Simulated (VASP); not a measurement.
Computed with PBE GGA with D3 dispersion (Becke-Johnson damping), VASP's PBE PAW potentials (set 64) (plane waves; VASP).

The input files of a VASP run:

INCAR:
```
# general
SYSTEM  = MoS2 bilayer
PREC    = Accurate
ENCUT   = 400
LREAL   = .FALSE.
LASPH   = .TRUE.   # aspherical one-centre terms

# electronic loop
EDIFF   = 1E-6   # SCF stop (eV)
NELM    = 100
ALGO    = Normal
LMAXMIX = 4   # l cut-off of mixed one-centre charges

# smearing
ISMEAR  = 0
SIGMA   = 0.05

# functional
GGA     = PE
IVDW    = 12

# ions
IBRION  = 2   # conjugate gradients
NSW     = 30   # most ionic steps
ISIF    = 2   # forces and stress, cell fixed
EDIFFG  = -0.02   # ionic stop

# output
LWAVE   = .FALSE.
LCHARG  = .FALSE.
```

**KPOINTS**
```
Automatic mesh
0
Gamma
12 12 1
0 0 0
```

File POSCAR:
```
MoS2 bilayer
1.0
  3.2174820159   0.0000000000   0.0000000000
 -1.6087410080   2.7864210591   0.0000000000
  0.0000000000   0.0000000000  25.4134858807
Mo S
2 4
direct
  0.6666670000   0.3333330000   0.3807033924
  0.3333330000   0.6666670000   0.6192966076
  0.3333330000   0.6666670000   0.4423137650
  0.3333330000   0.6666670000   0.3190365246
  0.6666670000   0.3333330000   0.6809634754
  0.6666670000   0.3333330000   0.5576862350
```

POTCAR, in this order: Mo_sv S (PBE.64 set). Program: vasp_std.

The resulting files:

OSZICAR:
```
       N       E                     dE             d eps       ncg     rms          rms(c)
DAV:   1     0.368980870739E+03    0.36898E+03   -0.25381E+04  1530   0.117E+03
DAV:   2    -0.197763646293E+02   -0.38876E+03   -0.38087E+03  1521   0.310E+02
DAV:   3    -0.458145543883E+02   -0.26038E+02   -0.25791E+02  1447   0.728E+01
DAV:   4    -0.467328071188E+02   -0.91825E+00   -0.91521E+00  1544   0.132E+01
DAV:   5    -0.467611816756E+02   -0.28375E-01   -0.28357E-01  1498   0.226E+00    0.319E+01
DAV:   6    -0.445082160608E+02    0.22530E+01   -0.26783E+01  1320   0.264E+01    0.131E+01
DAV:   7    -0.440287812172E+02    0.47943E+00   -0.12270E+01  1324   0.176E+01    0.792E+00
DAV:   8    -0.436154317182E+02    0.41335E+00   -0.19393E+00  1617   0.754E+00    0.277E+00
DAV:   9    -0.436307362469E+02   -0.15305E-01   -0.23559E-01  1639   0.224E+00    0.141E+00
DAV:  10    -0.436159171989E+02    0.14819E-01   -0.95080E-02  1482   0.165E+00    0.352E-01
DAV:  11    -0.436154573462E+02    0.45985E-03   -0.42656E-03  1470   0.357E-01    0.184E-01
DAV:  12    -0.436152262210E+02    0.23113E-03   -0.46224E-04  1513   0.987E-02    0.995E-02
DAV:  13    -0.436150937642E+02    0.13246E-03   -0.68651E-04  1534   0.126E-01    0.226E-02
DAV:  14    -0.436151380326E+02   -0.44268E-04   -0.44454E-05  1320   0.349E-02    0.146E-02
DAV:  15    -0.436151932646E+02   -0.55232E-04   -0.33898E-05  1271   0.204E-02    0.156E-02
DAV:  16    -0.436152602267E+02   -0.66962E-04   -0.11771E-05  1342   0.141E-02    0.744E-03
DAV:  17    -0.436153073800E+02   -0.47153E-04   -0.36495E-06  1231   0.827E-03    0.666E-03
DAV:  18    -0.436153424146E+02   -0.35035E-04   -0.51225E-06  1190   0.770E-03    0.226E-03
DAV:  19    -0.436153513099E+02   -0.88953E-05   -0.58924E-07  1031   0.266E-03    0.156E-03
DAV:  20    -0.436153651384E+02   -0.13829E-04   -0.13569E-06  1032   0.285E-03    0.235E-03
DAV:  21    -0.436153715261E+02   -0.63877E-05   -0.11629E-07   955   0.982E-04    0.131E-03
DAV:  22    -0.436153838885E+02   -0.12362E-04   -0.90559E-07   996   0.171E-03    0.503E-04
DAV:  23    -0.436153851642E+02   -0.12757E-05   -0.46100E-08   869   0.684E-04    0.331E-04
DAV:  24    -0.436153865057E+02   -0.13415E-05   -0.72463E-08   906   0.547E-04    0.360E-04
DAV:  25    -0.436153869970E+02   -0.49129E-06   -0.26781E-08   820   0.423E-04
   1 F= -.45774934E+02 E0= -.45774934E+02  d E =-.457749E+02
       N       E                     dE             d eps       ncg     rms          rms(c)
DAV:   1    -0.436221273000E+02   -0.67408E-02   -0.16079E+00  1192   0.480E+00    0.132E+00
DAV:   2    -0.436284214145E+02   -0.62941E-02   -0.76825E-02  1453   0.120E+00    0.506E-01
DAV:   3    -0.436283011783E+02    0.12024E-03   -0.13096E-03  1469   0.188E-01    0.351E-01
DAV:   4    -0.436283333485E+02   -0.32170E-04   -0.12258E-03  1423   0.173E-01    0.123E-01
DAV:   5    -0.436282572318E+02    0.76117E-04   -0.40055E-04  1392   0.111E-01    0.507E-02
DAV:   6    -0.436282545540E+02    0.26777E-05   -0.26005E-05  1416   0.245E-02    0.275E-02
DAV:   7    -0.436282544435E+02    0.11058E-06   -0.39863E-06  1236   0.833E-03
   2 F= -.45791387E+02 E0= -.45791387E+02  d E =-.164530E-01
       N       E                     dE             d eps       ncg     rms          rms(c)
DAV:   1    -0.436279177949E+02    0.33676E-03   -0.25190E-02  1234   0.603E-01    0.159E-01
DAV:   2    -0.436280181665E+02   -0.10037E-03   -0.11964E-03  1467   0.148E-01    0.626E-02
DAV:   3    -0.436280173481E+02    0.81838E-06   -0.21436E-05  1324   0.242E-02    0.424E-02
DAV:   4    -0.436280198042E+02   -0.24561E-05   -0.18001E-05  1361   0.217E-02    0.151E-02
DAV:   5    -0.436280185268E+02    0.12773E-05   -0.68857E-06  1256   0.145E-02    0.626E-03
DAV:   6    -0.436280186411E+02   -0.11430E-06   -0.39174E-07   799   0.347E-03
   3 F= -.45791599E+02 E0= -.45791599E+02  d E =-.166649E-01
```

File OUTCAR:
```
------------------------ aborting loop because EDIFF is reached ----------------------------------------
 Edisp (eV)   -2.16358
  FORCE on cell =-STRESS in cart. coord.  units (eV):
  Direction    XX          YY          ZZ          XY          YZ          ZX
  --------------------------------------------------------------------------------------
  Total      -3.92884    -3.92884    -0.38699     0.00000     0.00000     0.00000
  in kB     -27.62792   -27.62791    -2.72133     0.00000     0.00000     0.00000
  external pressure =      -19.33 kB  Pullay stress =        0.00 kB
  volume of cell :      227.84
      direct lattice vectors                 reciprocal lattice vectors
     3.217482016  0.000000000  0.000000000     0.310802048  0.179441653  0.000000000
    -1.608741008  2.786421059  0.000000000     0.000000000  0.358883305  0.000000000
     0.000000000  0.000000000 25.413485881     0.000000000  0.000000000  0.039349187
 POSITION                                       TOTAL-FORCE (eV/Angst)
 -----------------------------------------------------------------------------------
      1.60874      0.92881      9.67511        -0.000000      0.000000      0.004424
     -0.00000      1.85761     15.73837        -0.000000      0.000000     -0.004424
     -0.00000      1.85761     11.21961        -0.000000     -0.000000      0.008793
     -0.00000      1.85761      8.12900         0.000000     -0.000000      0.007816
      1.60874      0.92881     17.28448        -0.000000      0.000000     -0.007816
      1.60874      0.92881     14.19388         0.000000      0.000000     -0.008793
 -----------------------------------------------------------------------------------
    total drift:                                0.000000      0.000000      0.000000
  FREE ENERGIE OF THE ION-ELECTRON SYSTEM (eV)
  ---------------------------------------------------
  free  energy   TOTEN  =       -45.7915986853 eV

  energy  without entropy=      -45.7915986853  energy(sigma->0) =      -45.79159869

 reached required accuracy - stopping structural energy minimisation
```
(Selected blocks of OUTCAR.)

CONTCAR:
```
MoS2 bilayer
   1.00000000000000
     3.2174820158999999    0.0000000000000000    0.0000000000000000
    -1.6087410080000000    2.7864210590999998    0.0000000000000000
     0.0000000000000000    0.0000000000000000   25.4134858807000015
  Mo              S
     2     4
Direct
     0.6666669999999968    0.3333330000000032    0.3807078942908421
     0.3333330000000032    0.6666669999999968    0.6192921057091579
     0.3333330000000032    0.6666669999999968    0.4414825127571699
     0.3333330000000032    0.6666669999999968    0.3198696752364987
     0.6666669999999968    0.3333330000000032    0.6801303247635014
     0.6666669999999968    0.3333330000000032    0.5585174872428301
```

The cell holds a wide vacuum, so values per volume refer to the whole cell.

The cell is a sheet with vacuum, built from a generated structure.
